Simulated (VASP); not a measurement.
# B2Ru in VASP: notebook, part 2 of 3

VASP 6.6.1. The steps go on from the part before.

### 3 Single point, PBEsol (8.09 Å³/atom)

This run uses another cell than the first one, of 8.09 Å³/atom.

Input file INCAR:

```
ALGO = Normal
EDIFF = 1E-6
ENCUT = 520
GGA = PS
ISIF = 2
ISMEAR = 0
LASPH = T
LCHARG = F
LREAL = F
LWAVE = F
NBANDS = 17
NELM = 80
PREC = Accurate
SIGMA = 0.05
```

Input file KPOINTS:

```
k-points
0
Gamma
  16 16 16
```

Input file POSCAR:

```
B2Ru
1.0
   -1.3418085763      1.3418085763      3.3694194150
    1.3418085763     -1.3418085763      3.3694194150
    1.3418085763      1.3418085763     -3.3694194150
Ru B
1 2
Direct
    0.0000000000      0.0000000000      0.0000000000
    0.3228396696      0.3228396696      0.0000000000
    0.6771603304      0.6771603304      0.0000000000
```

Potentials or basis: VASP PAW PBE potentials, release 64 (Ru_pv, B).

The run is started by

```sh
> cat potpaw_PBE.64/Ru_pv/POTCAR potpaw_PBE.64/B/POTCAR > POTCAR
> mpirun -np 1 vasp_std > vasp.out
```

OUTCAR:

```text
EDIFF = 1E-6
   ENCUT = 520
   GGA = PS
   ISIF = 2
   ISMEAR = 0
   LASPH = T
   LREAL = F
   NELM = 80
   PREC = Accurate

 ion  position               nearest neighbor table
   1  0.000  0.000  0.000-   2 2.18   3 2.18   3 2.24   2 2.24   3 2.24   3 2.24   3 2.24   2 2.24
                             2 2.24   2 2.24
   2  0.323  0.323  0.000-   3 2.14   3 2.14   3 2.14   3 2.14   1 2.18   1 2.24   1 2.24   1 2.24
                             1 2.24
   3  0.677  0.677  0.000-   2 2.14   2 2.14   2 2.14   2 2.14   1 2.18   1 2.24   1 2.24   1 2.24
                             1 2.24

  LATTYP: Found a body centered tetragonal cell.
 ALAT       =     2.6836171526
 C/A-ratio  =     2.5111029058

  Lattice vectors:

 A1 = (  -1.3418085763,   1.3418085763,   3.3694194150)
 A2 = (   1.3418085763,  -1.3418085763,   3.3694194150)
 A3 = (   1.3418085763,   1.3418085763,  -3.3694194150)

Analysis of symmetry for initial positions (statically):
=====================================================================
 Subroutine PRICEL returns:
 Original cell was already a primitive cell.

 Routine SETGRP: Setting up the symmetry group for a
 body centered tetragonal supercell.

 Subroutine GETGRP returns: Found 16 space group operations
 (whereof 16 operations were pure point group operations)
 out of a pool of 16 trial point group operations.

The static configuration has the point symmetry D_4h.

Analysis of symmetry for dynamics (positions and initial velocities):
=====================================================================
 Subroutine PRICEL returns:
 Original cell was already a primitive cell.

 Routine SETGRP: Setting up the symmetry group for a
 body centered tetragonal supercell.

 Subroutine GETGRP returns: Found 16 space group operations
 (whereof 16 operations were pure point group operations)
 out of a pool of 16 trial point group operations.

The dynamic configuration has the point symmetry D_4h.

 Subroutine INISYM returns: Found 16 space group operations
 (whereof 16 operations are pure point group operations),
 and found     1 'primitive' translations

----------------------------------------------------------------------------------------

                                     Primitive cell

  volume of cell :      24.2659

  direct lattice vectors                    reciprocal lattice vectors
    -1.341808576  1.341808576  3.369419415     0.000000000  0.372631394  0.148393518
     1.341808576 -1.341808576  3.369419415     0.372631394  0.000000000  0.148393518
     1.341808576  1.341808576 -3.369419415     0.372631394  0.372631394  0.000000000

  length of vectors
     3.867025692  3.867025692  3.867025692     0.401091999  0.401091999  0.526980371

  position of ions in fractional coordinates (direct lattice)
     0.000000000  0.000000000  0.000000000
     0.322839670  0.322839670  0.000000000
     0.677160330  0.677160330  0.000000000

  ion indices of the primitive-cell ions
   primitive index   ion index
                 1           1
                 2           2
                 3           3

----------------------------------------------------------------------------------------

 KPOINTS: k-points

Automatic generation of k-mesh.
 Grid dimensions read from file:
 generate k-points for:   16   16   16

 Generating k-lattice:

  Cartesian coordinates                     Fractional coordinates (reciprocal lattice)
     0.000000000  0.023289462  0.009274595     0.062500000  0.000000000 -0.000000000
     0.023289462  0.000000000  0.009274595     0.000000000  0.062500000 -0.000000000
     0.023289462  0.023289462  0.000000000     0.000000000  0.000000000  0.062500000

  Length of vectors
     0.025068250  0.025068250  0.032936273

  Shift w.r.t. Gamma in fractional coordinates (k-lattice)
     0.000000000  0.000000000  0.000000000

 Subroutine IBZKPT returns following result:
 ===========================================

 Found    349 irreducible k-points:

 Following reciprocal coordinates:
            Coordinates               Weight
  0.000000  0.000000  0.000000      1.000000
  0.062500  0.000000 -0.000000      8.000000
  0.125000  0.000000 -0.000000      8.000000
  0.187500  0.000000 -0.000000      8.000000
  0.250000  0.000000 -0.000000      8.000000
  0.312500  0.000000 -0.000000      8.000000
[... 16 lines left out ...]
 -0.125000  0.062500  0.000000     16.000000
 -0.062500  0.062500  0.000000      4.000000
 [... further k-points ...]
   k-points           NKPTS =    349   k-points in BZ     NKDIM =    349   number of bands    NBANDS=     17
   number of dos      NEDOS =    301   number of ions     NIONS =      3
   total plane-waves  NPLWV =  27000
   dimension x,y,z NGX =    30 NGY =   30 NGZ =   30
   dimension x,y,z NGXF=    60 NGYF=   60 NGZF=   60
   ions per type =               1   2
   NGX,Y,Z   is equivalent  to a cutoff of  12.90, 12.90, 12.90 a.u.
   NGXF,Y,Z  is equivalent  to a cutoff of  25.79, 25.79, 25.79 a.u.
 SYSTEM =  unknown system
   PREC   = accura    normal or accurate (medium, high low for compatibility)
   ISTART =      0    job   : 0-new  1-cont  2-samecut
   ICHARG =      2    charge: 1-file 2-atom 10-const
   ISPIN  =      1    spin polarized calculation?
   LNONCOLLINEAR =      F non collinear calculations
   LSORBIT =      F    spin-orbit coupling
   LASPH  =      T    aspherical Exc in radial PAW
   ENCUT  =  520.0 eV  38.22 Ry    6.18 a.u.   7.19  7.19  7.19*2*pi/ulx,y,z
   NELM   =     80;   NELMIN=  2; NELMDL= -5     # of ELM steps
   EDIFF  = 0.1E-05   stopping-criterion for ELM
   LREAL  =      F    real-space projection
   EDIFFG = 0.1E-04   stopping-criterion for IOM
   NSW    =      0    number of steps for IOM
   IBRION =     -1    ionic relax: 0-MD 1-quasi-New 2-CG
   NFREE  =      0    steps in history (QN), initial steepest desc. (CG)
   ISIF   =      2    stress and relaxation
   ISYM   =      2    0-nonsym 1-usesym 2-fastsym
   POTIM  = 0.5000    time-step for ionic-motion
   TEBEG  =    0.0;   TEEND  =   0.0 temperature during run
   PSTRESS=    0.0 pullay stress
   NELECT =      20.0000    total number of electrons
   NUPDOWN=      -1.0000    fix difference up-down
   EMIN   =  10.00;   EMAX   =-10.00  energy-range for DOS
   EFERMI =   0.00;   METHOD = LEGACY
   ISMEAR =     0;   SIGMA  =   0.05  broadening in eV -4-tet -1-fermi 0-gaus
   EFERMI_NEDOS =   21; number of points for ismear=-14 and -15
   IALGO  =     38    algorithm
   IMIX   =      4    mixing-type and parameters
     AMIX     =   0.40;   BMIX     =  1.00
     AMIX_MAG =   1.60;   BMIX_MAG =  1.00
  volume/ion in A,a.u.               =       8.09        54.58
  Fermi-wavevector in a.u.,A,eV,Ry     =   1.534921  2.900581 32.055098  2.355983
  Thomas-Fermi vector in A             =   2.641782
   LORBIT       =      0    0 simple, 1 ext, 2 COOP (PROOUT), +10 PAW based schemes
   GGA     = PS    functional components
   LHFCALC =     F    Hartree Fock is set to
   AEXX    =    0.0000 exact exchange contribution
   IVDW    =     0    specifies the selected vdW correction
   LEPSILON=     F    determine dielectric tensor
   LRPA    =     F    only Hartree local field effects (RPA)
 non-spin polarized calculation
 Gauss-broadening in eV      SIGMA  =   0.05
  energy-cutoff  :      520.00
  volume of cell :       24.27
 maximum number of plane-waves:       668
 NGX is ok and might be reduce to    30
   NGX = 15   NGY = 15   NGZ = 15

 number of electron      20.0000000 magnetization

 Free energy of the ion-electron system (eV)
  ---------------------------------------------------
  ext. energy  EPLUGINS =         0.00000000
  ---------------------------------------------------
  free energy    TOTEN  =       -24.10954333 eV

  energy without entropy =      -24.10922079  energy(sigma->0) =      -24.10938206

 E-fermi :  11.8458     XC(G=0): -13.9376

 val. band max:       11.8334443266   @ k =  -0.4375  -0.4375   0.2500
 cond. band min:      11.8653878909   @ k =   0.5000   0.5000   0.3750
 fundamental gap:      0.0319435643
 Fermi energy:        11.8458079306

 k-point     1 :       0.0000    0.0000    0.0000
  band No.  band energies     occupation
      1     -31.3612      2.00000
      2     -31.0815      2.00000
      3     -31.0815      2.00000
      4      -2.2875      2.00000
      5       4.0505      2.00000
      6       6.5950      2.00000
[... 9 lines left out ...]
     16      19.1688      0.00000
     17      21.0560      0.00000
[... 441 lines left out ...]
 k-point    24 :      -0.0625    0.0625    0.0000
  band No.  band energies     occupation
      1     -31.3564      2.00000
      2     -31.1053      2.00000
      3     -31.1021      2.00000
      4      -2.1304      2.00000
      5       4.2092      2.00000
      6       6.7181      2.00000
[... 9 lines left out ...]
     16      19.8723      0.00000
     17      21.9203      0.00000

 [... further k-points ...]
[... 5 lines left out ...]
  --------------------------------------------------------------------------------------
  -------------------------------------------------------------------------------------
  Total        2.3617548      2.3617548      2.3623364      0.0000000      0.0000000      0.0000000
  in kB      155.9370074    155.9370074    155.9754080      0.0000000      0.0000000      0.0000000
  external PRESSURE =     155.9498076 kB  Pullay stress =       0.0000000 kB

 VOLUME and BASIS-vectors are now :
 -----------------------------------------------------------------------------
  energy-cutoff  :      520.00
  volume of cell :       24.27
      direct lattice vectors                 reciprocal lattice vectors
    -1.341808576  1.341808576  3.369419415     0.000000000  0.372631394  0.148393518
     1.341808576 -1.341808576  3.369419415     0.372631394  0.000000000  0.148393518
     1.341808576  1.341808576 -3.369419415     0.372631394  0.372631394  0.000000000

 POSITION                                       TOTAL-FORCE (eV/Angst)
 -----------------------------------------------------------------------------------
      0.00000      0.00000      0.00000        -0.000000     -0.000000      0.000000
      0.00000      0.00000      2.17556         0.000000      0.000000     -0.000880
      0.00000      0.00000      4.56327        -0.000000     -0.000000      0.000880
 -----------------------------------------------------------------------------------
    total drift:                                0.000000      0.000000     -0.000000

  FREE ENERGIE OF THE ION-ELECTRON SYSTEM (eV)
  ---------------------------------------------------
  free  energy   TOTEN  =       -24.1095433259 eV

  energy  without entropy=      -24.1092207937  energy(sigma->0) =      -24.10938206
```

OSZICAR:

```text
N       E                     dE             d eps       ncg     rms          rms(c)
DAV:   1     0.136325703383E+03    0.13633E+03   -0.11229E+04 11890   0.119E+03
DAV:   2    -0.233976008848E+02   -0.15972E+03   -0.15566E+03 14041   0.335E+02
DAV:   3    -0.264018607008E+02   -0.30043E+01   -0.29811E+01 14014   0.466E+01
DAV:   4    -0.264196322282E+02   -0.17772E-01   -0.17758E-01 14154   0.353E+00
DAV:   5    -0.264198615763E+02   -0.22935E-03   -0.22930E-03 14272   0.339E-01    0.293E+01
DAV:   6    -0.247491556449E+02    0.16707E+01   -0.18791E+01 12791   0.371E+01    0.524E+00
DAV:   7    -0.241405228814E+02    0.60863E+00   -0.29103E+00 13796   0.168E+01    0.542E+00
DAV:   8    -0.241116808368E+02    0.28842E-01   -0.73504E-02 14062   0.201E+00    0.130E+00
DAV:   9    -0.241095401982E+02    0.21406E-02   -0.63000E-03 14988   0.651E-01    0.980E-02
DAV:  10    -0.241095483044E+02   -0.81062E-05   -0.38596E-04 13493   0.201E-01    0.256E-02
DAV:  11    -0.241095440444E+02    0.42600E-05   -0.19458E-05 14315   0.421E-02    0.586E-03
DAV:  12    -0.241095433259E+02    0.71853E-06   -0.83767E-07  9468   0.785E-03
   1 F= -.24109543E+02 E0= -.24109382E+02  d E =-.322532E-03
```

Wall time 3.5 min (1 thread of Intel Xeon Platinum 8488C (Sapphire Rapids), shared host); peak memory 0.28 GiB.

Results:

```
Free energy            : -24.1095 eV
Pressure               : 15.6 GPa
Band gap on the k mesh : zero (bands 10 and 11 overlap by 1.62 eV)
```

Caveat: the PAW data sets were made with another functional, which shifts forces and pressure a little.

[end of part 2 of 3]
